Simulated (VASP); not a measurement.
```
CELL_PARAMETERS angstrom
      0.00000     2.73082     2.75840
      2.75840     0.00000     2.75840
      2.75840     2.73082     0.00000
ATOMIC_POSITIONS crystal
  Ca 0.00000 0.00000 0.00000
  F  0.25000 0.25000 0.25000
  F  0.75000 0.75000 0.75000
```

Level of theory: PBE GGA, VASP's PBE PAW potentials (set 64) (plane waves; VASP 6.6.1). Run with 600 eV cut-off, 8×8×8 Γ-centred mesh, Gaussian smearing of 0.050 eV, potentials Ca_sv F.

Problem. Give the stress tensor in GPa (positive for a compressed cell).

Solution. 
```
0.27  0.00  0.00
0.00  1.42  0.00
0.00  0.00  0.27
```
The pressure is its mean diagonal, 0.65 GPa.

The compound is CaF2 in the fluorite structure. This cell was strained or had an atom moved on purpose.
